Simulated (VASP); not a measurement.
# MnAu in VASP: notebook

The runs below take MnAu through single point, with LDA.

Program: VASP 6.6.1. These are calculated values, not measurements. Logs are shortened: lines on timing, memory, paths and dates and some standing lists are left out, and cuts for length are marked.

## 1. Starting point

The cell holds a slab with vacuum, 2 atoms: a = 2.878 Å, b = 2.878 Å, c = 15.788 Å, α = 90.00°, β = 90.00°, γ = 90.00°.

The cell was built by a generator and needn't be a form met in nature.

## 2. Single point, LDA, collinear spin, typed start

INCAR

```
PREC = Accurate
ENCUT = 520
EDIFF = 1E-6
ISMEAR = -1
SIGMA = 0.05
LREAL = False
LASPH = True
NELM = 150
ALGO = Normal
ISIF = 2
LWAVE = False
LCHARG = False
ISPIN = 2
MAGMOM = 0 0.511
LORBIT = 11
NUPDOWN = 0.511
LMAXMIX = 4
NBANDS = 23
```

KPOINTS

```
regular mesh
0
Gamma
  8 8 1
```

POSCAR

```
MnAu
1.0
    2.8779250000      0.0000000000      0.0000000000
    0.0000000000      2.8779250000      0.0000000000
    0.0000000000      0.0000000000     15.7880860000
Au Mn
1 1
Direct
    0.0000000000      0.0000000000      0.4433720000
    0.5000000000      0.5000000000      0.5566280000
```

Potentials or basis: VASP PAW LDA potentials, release 64 (Au, Mn_pv).

On the command line:

```
$ cat potpaw_LDA.64/Au/POTCAR potpaw_LDA.64/Mn_pv/POTCAR > POTCAR
$ mpirun -np 1 vasp_std > vasp.out
```

OUTCAR:

```text
PREC = Accurate
   ENCUT = 520
   EDIFF = 1E-6
   ISMEAR = -1
   LREAL = False
   LASPH = True
   NELM = 150
   ISIF = 2
   ISPIN = 2
   LORBIT = 11
   NUPDOWN = 0.511

 ion  position               nearest neighbor table
   1  0.000  0.000  0.443-   2 2.71   2 2.71   2 2.71   2 2.71
   2  0.500  0.500  0.557-   1 2.71   1 2.71   1 2.71   1 2.71

  LATTYP: Found a simple tetragonal cell.
 ALAT       =     2.8779250000
 C/A-ratio  =     5.4859268397

  Lattice vectors:

 A1 = (   2.8779250000,   0.0000000000,   0.0000000000)
 A2 = (   0.0000000000,   2.8779250000,   0.0000000000)
 A3 = (   0.0000000000,   0.0000000000,  15.7880860000)

Analysis of symmetry for initial positions (statically):
=====================================================================
 Subroutine PRICEL returns:
 Original cell was already a primitive cell.

 Routine SETGRP: Setting up the symmetry group for a
 simple tetragonal supercell.

 Subroutine GETGRP returns: Found  8 space group operations
 (whereof  8 operations were pure point group operations)
 out of a pool of 16 trial point group operations.

The static configuration has the point symmetry C_4v.

Analysis of symmetry for dynamics (positions and initial velocities):
=====================================================================
 Subroutine PRICEL returns:
 Original cell was already a primitive cell.

 Routine SETGRP: Setting up the symmetry group for a
 simple tetragonal supercell.

 Subroutine GETGRP returns: Found  8 space group operations
 (whereof  8 operations were pure point group operations)
 out of a pool of 16 trial point group operations.

The dynamic configuration has the point symmetry C_4v.

Analysis of structural, dynamic, and magnetic symmetry:
=====================================================================
 Subroutine PRICEL returns:
 Original cell was already a primitive cell.

 Routine SETGRP: Setting up the symmetry group for a
 simple tetragonal supercell.

 Subroutine GETGRP returns: Found  8 space group operations
 (whereof  8 operations were pure point group operations)
 out of a pool of 16 trial point group operations.

The overall configuration has the point symmetry C_4v.

 Subroutine INISYM returns: Found  8 space group operations
 (whereof  8 operations are pure point group operations),
 and found     1 'primitive' translations

----------------------------------------------------------------------------------------

[... 104 lines left out ...]
  Fermi-wavevector in a.u.,A,eV,Ry     =   0.930356  1.758118 11.776687  0.865562
  Thomas-Fermi vector in A             =   2.056736
   LORBIT       =     11    0 simple, 1 ext, 2 COOP (PROOUT), +10 PAW based schemes
   GGA     = CA    functional components
   LHFCALC =     F    Hartree Fock is set to
   AEXX    =    0.0000 exact exchange contribution
   IVDW    =     0    specifies the selected vdW correction
   LEPSILON=     F    determine dielectric tensor
   LRPA    =     F    only Hartree local field effects (RPA)
 spin polarized calculation
  energy-cutoff  :      520.00
  volume of cell :      130.76
 maximum number of plane-waves:      3555
 NGX is ok and might be reduce to    24
   NGX = 11   NGY = 11   NGZ = 59

 number of electron      24.0000004 magnetization       0.5110001

 Free energy of the ion-electron system (eV)
  ---------------------------------------------------
  ext. energy  EPLUGINS =         0.00000000
  ---------------------------------------------------
  free energy    TOTEN  =       -10.65844945 eV

  energy without entropy =      -10.61805099  energy(sigma->0) =      -10.63825022

 E-fermi :  -1.7385     XC(G=0):  -4.3227

 val. band max:       -1.7723621544   @ k =   0.2500   0.2500   0.0000
 cond. band min:      -1.9962295891   @ k =   0.5000   0.2500   0.0000
 fundamental gap:     -0.2238674347
 Fermi energy:        -2.0190125514

 spin component 1

 k-point     1 :       0.0000    0.0000    0.0000
  band No.  band energies     occupation
      1     -49.5991      1.00000
      2     -49.3951      1.00000
      3     -49.3951      1.00000
      4      -9.2576      1.00000
      5      -7.6080      1.00000
      6      -6.9063      1.00000
[... 379 lines left out ...]
     22       9.0844      0.00000
     23       9.1861      0.00000
 Fermi energy:        -1.7385239074

 spin component 2

 k-point     1 :       0.0000    0.0000    0.0000
  band No.  band energies     occupation
      1     -48.9234      1.00000
      2     -48.9234      1.00000
      3     -48.8573      1.00000
      4      -9.2538      1.00000
      5      -7.6229      1.00000
      6      -6.8626      1.00000
[... 379 lines left out ...]
     22       9.0736      0.00000
     23       9.1577      0.00000

------------------------ aborting loop because EDIFF is reached ----------------------------------------

  FORCE on cell =-STRESS in cart. coord.  units (eV):
  Direction    XX          YY          ZZ          XY          YZ          ZX
  --------------------------------------------------------------------------------------
  -------------------------------------------------------------------------------------
  Total       -6.5632500     -6.5632500     -2.4730959      0.0000000      0.0000000      0.0000000
  in kB      -80.4157471    -80.4157471    -30.3014295      0.0000000      0.0000000      0.0000000
  external PRESSURE =     -63.7109745 kB  Pullay stress =       0.0000000 kB

 VOLUME and BASIS-vectors are now :
 -----------------------------------------------------------------------------
  energy-cutoff  :      520.00
  volume of cell :      130.76
      direct lattice vectors                 reciprocal lattice vectors
     2.877925000  0.000000000  0.000000000     0.347472571  0.000000000  0.000000000
     0.000000000  2.877925000  0.000000000     0.000000000  0.347472571  0.000000000
     0.000000000  0.000000000 15.788086000     0.000000000  0.000000000  0.063338900

 POSITION                                       TOTAL-FORCE (eV/Angst)
 -----------------------------------------------------------------------------------
      0.00000      0.00000      7.00000         0.000000      0.000000      1.372278
      1.43896      1.43896      8.78809        -0.000000      0.000000     -1.372278
 -----------------------------------------------------------------------------------
    total drift:                                0.000000      0.000000     -0.001296

  FREE ENERGIE OF THE ION-ELECTRON SYSTEM (eV)
  ---------------------------------------------------
  free  energy   TOTEN  =       -10.6584494467 eV

  energy  without entropy=      -10.6180509950  energy(sigma->0) =      -10.63825022

 total charge

# of ion       s       p       d       tot
------------------------------------------
    1        0.626   0.311   8.684   9.621
    2        0.273   6.133   5.052  11.457
--------------------------------------------------
tot          0.898   6.444  13.736  21.078

 magnetization (x)

# of ion       s       p       d       tot
------------------------------------------
    1       -0.011  -0.015  -0.006  -0.033
    2       -0.002  -0.003   0.568   0.563
--------------------------------------------------
tot         -0.013  -0.019   0.562   0.531
```

OSZICAR:

```text
N       E                     dE             d eps       ncg     rms          rms(c)
DAV:   1     0.138107458703E+03    0.13811E+03   -0.12302E+04  1620   0.863E+02
DAV:   2    -0.736534478807E+01   -0.14547E+03   -0.13731E+03  1485   0.218E+02
DAV:   3    -0.123047235105E+02   -0.49394E+01   -0.49095E+01  1689   0.475E+01
[... 16 lines left out ...]
DAV:  20    -0.106584175844E+02   -0.22214E-04   -0.15230E-06  1187   0.458E-03    0.186E-03
DAV:  21    -0.106584330938E+02   -0.15509E-04   -0.24170E-07  1180   0.212E-03    0.148E-03
DAV:  22    -0.106584428708E+02   -0.97770E-05   -0.13877E-07  1171   0.198E-03    0.713E-04
DAV:  23    -0.106584477256E+02   -0.48547E-05   -0.18133E-07  1133   0.212E-03    0.651E-04
DAV:  24    -0.106584489442E+02   -0.12186E-05   -0.17847E-08  1071   0.960E-04    0.388E-04
DAV:  25    -0.106584494467E+02   -0.50259E-06   -0.14500E-08   992   0.663E-04
   1 F= -.10658449E+02 E0= -.10638250E+02  d E =-.403985E-01  mag=     0.5110
```

Wall time 86 s (1 thread of AMD EPYC 9R45 (Zen 5), shared host); peak memory 0.22 GiB.

Results:

```
Free energy                                           : -10.6584 eV
Largest force                                         : 1.372 eV/Å
Net moment                                            : 0.51 μB per cell
Site moments                                          : Au -0.03; Mn +0.56 μB
Valence electrons inside the program's atomic spheres : Au 9.62; Mn 11.46
```

Forces on the atoms (eV/Å):
```
Au   0.000  0.000  1.372
Mn   0.000  0.000 -1.372
```

Caveat: the total moment is fixed, so each spin has its own Fermi level. The run has no spin-orbit coupling, so splittings on Au are missing.

## 3. Single point, LDA, collinear spin, typed start

INCAR

```
ALGO = Normal ; EDIFF = 1E-7
ENCUT = 520 ; ISIF = 2
ISMEAR = -1 ; ISPIN = 2
LASPH = T ; LCHARG = F
LMAXMIX = 4 ; LORBIT = 11
LREAL = F ; LWAVE = F
MAGMOM = 0 2.043 ; NBANDS = 23
NELM = 150 ; NUPDOWN = 2.043
PREC = Accurate ; SIGMA = 0.05
```

KPOINTS

```
k-points
0
Gamma
  8 8 1
```

POSCAR is that of step 2.

Potentials or basis: VASP PAW LDA potentials, release 64 (Au, Mn_pv).

On the command line:

```
$ cat potpaw_LDA.64/Au/POTCAR potpaw_LDA.64/Mn_pv/POTCAR > POTCAR
$ mpirun -np 1 vasp_std > vasp.out
```

OUTCAR:

```text
EDIFF = 1E-7
   ENCUT = 520
   ISIF = 2
   ISMEAR = -1
   ISPIN = 2
   LASPH = T
   LORBIT = 11
   LREAL = F
   NELM = 150
   NUPDOWN = 2.043
   PREC = Accurate

 ion  position               nearest neighbor table
   1  0.000  0.000  0.443-   2 2.71   2 2.71   2 2.71   2 2.71
   2  0.500  0.500  0.557-   1 2.71   1 2.71   1 2.71   1 2.71

  LATTYP: Found a simple tetragonal cell.
 ALAT       =     2.8779250000
 C/A-ratio  =     5.4859268397

  Lattice vectors:

 A1 = (   2.8779250000,   0.0000000000,   0.0000000000)
 A2 = (   0.0000000000,   2.8779250000,   0.0000000000)
 A3 = (   0.0000000000,   0.0000000000,  15.7880860000)

Analysis of symmetry for initial positions (statically):
=====================================================================
 Subroutine PRICEL returns:
 Original cell was already a primitive cell.

 Routine SETGRP: Setting up the symmetry group for a
 simple tetragonal supercell.

 Subroutine GETGRP returns: Found  8 space group operations
 (whereof  8 operations were pure point group operations)
[... 578 lines left out ...]
      6      -6.7170      1.00000
[... 379 lines left out ...]
     22       9.1511      0.00000
     23       9.1955      0.00000

------------------------ aborting loop because EDIFF is reached ----------------------------------------

  FORCE on cell =-STRESS in cart. coord.  units (eV):
  Direction    XX          YY          ZZ          XY          YZ          ZX
  --------------------------------------------------------------------------------------
  -------------------------------------------------------------------------------------
  Total       -5.5706475     -5.5706475     -1.8274886      0.0000000      0.0000000      0.0000000
  in kB      -68.2539572    -68.2539572    -22.3911728      0.0000000      0.0000000      0.0000000
  external PRESSURE =     -52.9663624 kB  Pullay stress =       0.0000000 kB

 VOLUME and BASIS-vectors are now :
 -----------------------------------------------------------------------------
  energy-cutoff  :      520.00
  volume of cell :      130.76
      direct lattice vectors                 reciprocal lattice vectors
     2.877925000  0.000000000  0.000000000     0.347472571  0.000000000  0.000000000
     0.000000000  2.877925000  0.000000000     0.000000000  0.347472571  0.000000000
     0.000000000  0.000000000 15.788086000     0.000000000  0.000000000  0.063338900

 POSITION                                       TOTAL-FORCE (eV/Angst)
 -----------------------------------------------------------------------------------
      0.00000      0.00000      7.00000         0.000000      0.000000      1.010930
      1.43896      1.43896      8.78809        -0.000000      0.000000     -1.010930
 -----------------------------------------------------------------------------------
    total drift:                                0.000000      0.000000     -0.001283

  FREE ENERGIE OF THE ION-ELECTRON SYSTEM (eV)
  ---------------------------------------------------
  free  energy   TOTEN  =       -11.0803531880 eV

  energy  without entropy=      -11.0388378368  energy(sigma->0) =      -11.05959551

 total charge

# of ion       s       p       d       tot
------------------------------------------
    1        0.634   0.305   8.692   9.631
    2        0.276   6.135   5.052  11.463
--------------------------------------------------
tot          0.910   6.440  13.744  21.094

 magnetization (x)

# of ion       s       p       d       tot
------------------------------------------
    1       -0.043  -0.024  -0.002  -0.069
    2       -0.005  -0.006   2.121   2.109
--------------------------------------------------
tot         -0.048  -0.031   2.119   2.040
```

stdout:

```text
POSCAR found type information on POSCAR AuMn
 POSCAR found :  2 types and       2 ions
 scaLAPACK will be used
 LDA part: xc-table for (Slater(with rela. corr.)+CA(PZ))
 , standard interpolation
 POSCAR, INCAR and KPOINTS ok, starting setup
 FFT: planning ... GRIDC
 FFT: planning ... GRID_SOFT
 FFT: planning ... GRID
 WAVECAR not read
 entering main loop
```

Wall time 96 s (1 thread of AMD EPYC 9R45 (Zen 5), shared host); peak memory 0.22 GiB.

What came out:

| Quantity | Value |
| --- | --- |
| Free energy | -11.0804 eV |
| Largest force | 1.011 eV/Å |
| Net moment | 2.04 μB per cell |
| Site moments | Au -0.07; Mn +2.11 μB |
| Valence electrons inside the program's atomic spheres | Au 9.63; Mn 11.46 |

Forces in eV/Å, atoms in the order of the input:
```
Au   0.000  0.000  1.011
Mn   0.000  0.000 -1.011
```

Caveat: the total moment is fixed, so each spin has its own Fermi level.

## 4. Single point, LDA, collinear spin, typed start

INCAR

```
SYSTEM = MnAu
PREC = Accurate
ENCUT = 520
EDIFF = 1E-6
ISMEAR = -1
SIGMA = 0.05
LREAL = .False.
LASPH = .True.
NELM = 150
ALGO = Normal
ISIF = 2
LWAVE = .False.
LCHARG = .False.
ISPIN = 2
MAGMOM = 0 2.553
LORBIT = 11
NUPDOWN = 2.553
LMAXMIX = 4
NBANDS = 23
```

KPOINTS

```
regular mesh
0
Gamma
  8 8 1
  0 0 0
```

POSCAR is that of step 3.

On the command line:

```
$ cat potpaw_LDA.64/Au/POTCAR potpaw_LDA.64/Mn_pv/POTCAR > POTCAR
$ mpirun -np 1 vasp_std > vasp.out
```

Wall time 79 s (1 thread of AMD EPYC 9R45 (Zen 5), shared host); peak memory 0.22 GiB.

It converged, with:

```
Free energy                                           : -11.3055 eV
Largest force                                         : 0.824 eV/Å
Net moment                                            : 2.55 μB per cell
Site moments                                          : Au -0.06; Mn +2.59 μB
Valence electrons inside the program's atomic spheres : Au 9.64; Mn 11.47
```

Forces on the atoms (eV/Å):
```
Au   0.000  0.000  0.824
Mn   0.000  0.000 -0.824
```

Caveat: the total moment is fixed, so each spin has its own Fermi level. The run has no spin-orbit coupling, so splittings on Au are missing.

## 5. The runs side by side

| fixed moment (μB) | moment (μB) | largest force (eV/Å) |
| --- | --- | --- |
| 0.511 | 0.51 | 1.37 |
| 2.043 | 2.04 | 1.01 |
| 2.553 | 2.55 | 0.82 |

Alike in all rows: task single point; level LDA; potentials or basis VASP PAW LDA potentials, release 64 (Au, Mn_pv); spin collinear, typed start; cell as given; k mesh 8 × 8 × 1; cutoff (eV) 520; smearing fermi-dirac 0.05 eV.

Caveats: the total moment is fixed, so each spin has its own Fermi level.

Absolute energies hang on the potentials; compare differences alone.
